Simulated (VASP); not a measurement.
Method: LDA (Ceperley-Alder, Perdew-Zunger), VASP's LDA PAW potentials (set 64) (plane waves; VASP).

VASP input:

### KPOINTS
```
Automatic mesh
0
Gamma
14 14 14
0 0 0
```

### POSCAR
```
Ta
1.0
 -1.6189865362   1.6189865362   1.6189865362
  1.6189865362  -1.6189865362   1.6189865362
  1.6189865362   1.6189865362  -1.6189865362
Ta
1
Cart
  0.0000000000   0.0000000000   0.0000000000
```

### INCAR
```
SIGMA=0.1   ! width (eV)
ISIF=2   ! forces and stress, cell fixed
ISMEAR=1
EDIFF=1E-8
ENCUT=400   ! plane-wave cut-off (eV)
EDIFFG=-0.001
PREC=Accurate
ALGO=Normal   ! blocked Davidson
IBRION=1   ! quasi-Newton
LWAVE=.FALSE.
SYSTEM=Ta
LASPH=.TRUE.
LREAL=.FALSE.   ! projection in real space or not
LCHARG=.FALSE.
NELM=100
NSW=30   ! most ionic steps
LMAXMIX=6
```

POTCAR, in this order: Ta_pv (LDA.64 set). Program: vasp_std.

The resulting files:

### OSZICAR
```
       N       E                     dE             d eps       ncg     rms          rms(c)
DAV:   1     0.361670518631E+02    0.36167E+02   -0.57189E+03  1872   0.969E+02
DAV:   2    -0.127648021983E+02   -0.48932E+02   -0.48116E+02  2382   0.221E+02
DAV:   3    -0.132803548349E+02   -0.51555E+00   -0.50303E+00  2124   0.233E+01
DAV:   4    -0.132840281239E+02   -0.36733E-02   -0.36690E-02  2202   0.155E+00
DAV:   5    -0.132840603947E+02   -0.32271E-04   -0.32269E-04  2160   0.108E-01    0.150E+01
DAV:   6    -0.129391561406E+02    0.34490E+00   -0.35292E-01  1944   0.709E+00    0.732E+00
DAV:   7    -0.128284217701E+02    0.11073E+00   -0.29037E-01  1968   0.609E+00    0.352E-01
DAV:   8    -0.128262898598E+02    0.21319E-02   -0.35960E-03  2023   0.814E-01    0.105E-01
DAV:   9    -0.128262616765E+02    0.28183E-04   -0.50575E-05  2110   0.710E-02    0.297E-02
DAV:  10    -0.128262617752E+02   -0.98711E-07   -0.34777E-06  2194   0.242E-02    0.191E-03
DAV:  11    -0.128262617841E+02   -0.89017E-08   -0.65189E-08  2098   0.351E-03
   1 F= -.12826262E+02 E0= -.12826254E+02  d E =-.128263E+02
```

File OUTCAR:
```
------------------------ aborting loop because EDIFF is reached ----------------------------------------
  FORCE on cell =-STRESS in cart. coord.  units (eV):
  Direction    XX          YY          ZZ          XY          YZ          ZX
  --------------------------------------------------------------------------------------
  Total        0.4890985      0.4890985      0.4890985     -0.0000000     -0.0000000      0.0000000
  in kB       46.1654662     46.1654662     46.1654662     -0.0000000     -0.0000000      0.0000000
  external PRESSURE =      46.1654662 kB  Pullay stress =       0.0000000 kB
  volume of cell :       16.97
      direct lattice vectors                 reciprocal lattice vectors
    -1.618986536  1.618986536  1.618986536     0.000000000  0.308835181  0.308835181
     1.618986536 -1.618986536  1.618986536     0.308835181  0.000000000  0.308835181
     1.618986536  1.618986536 -1.618986536     0.308835181  0.308835181  0.000000000
 POSITION                                       TOTAL-FORCE (eV/Angst)
 -----------------------------------------------------------------------------------
      0.00000      0.00000      0.00000        -0.000000      0.000000     -0.000000
 -----------------------------------------------------------------------------------
    total drift:                                0.000000     -0.000000      0.000000
  FREE ENERGIE OF THE ION-ELECTRON SYSTEM (eV)
  ---------------------------------------------------
  free  energy   TOTEN  =       -12.8262617841 eV

  energy  without entropy=      -12.8262372180  energy(sigma->0) =      -12.82625360

 reached required accuracy - stopping structural energy minimisation
```
(Selected blocks of OUTCAR.)

**OUTCAR**
```
 val. band max:        5.8808941429   @ k =   0.3571   0.2143   0.0714

 cond. band min:       5.9008509491   @ k =   0.3571   0.2143  -0.0000


 Fermi energy:         5.8837863070

 k-point     1 :       0.0000    0.0000    0.0000
  band No.  band energies     occupation
      1     -26.7708      2.00000
      2     -26.7708      2.00000
      3     -26.7708      2.00000
      4      -2.1587      2.00000
      5       6.5626     -0.00000
      6       6.5626     -0.00000
      7       6.5626     -0.00000
      8      10.0389      0.00000
      9      10.0389      0.00000

 k-point     2 :       0.0714    0.0000    0.0000
  band No.  band energies     occupation
      1     -26.8500      2.00000
      2     -26.7947      2.00000
      3     -26.7713      2.00000
      4      -1.9120      2.00000
      5       6.4034     -0.00000
      6       6.5168     -0.00000
      7       6.8049     -0.00000
      8       9.7831      0.00000
      9      10.0391      0.00000

 k-point     3 :       0.1429    0.0000    0.0000
  band No.  band energies     occupation
      1     -27.0672      2.00000
      2     -26.8611      2.00000
      3     -26.7729      2.00000
      4      -1.2208      2.00000
      5       5.9884     -0.05854
      6       6.3028     -0.00000
      7       7.5193     -0.00000
      8       9.3772      0.00000
      9      10.0619      0.00000

 k-point     4 :       0.2143    0.0000    0.0000
  band No.  band energies     occupation
      1     -27.3693      2.00000
      2     -26.9557      2.00000
      3     -26.7752      2.00000
      4      -0.2469      2.00000
      5       5.4533      2.00000
      6       5.9126      0.53356
      7       8.6665      0.00000
      8       9.3158      0.00000
      9      10.1550      0.00000

 k-point     5 :       0.2857    0.0000    0.0000
  band No.  band energies     occupation
      1     -27.6902      2.00000
      2     -27.0588      2.00000
      3     -26.7779      2.00000
...
```

Unless said otherwise, spin-orbit coupling is left out, though it shifts the bands of the heavy elements here.

The compound is Ta in the bcc structure. This cell is one point of a volume scan, at 0.98 of the reference volume. The start is the result of an earlier pass.
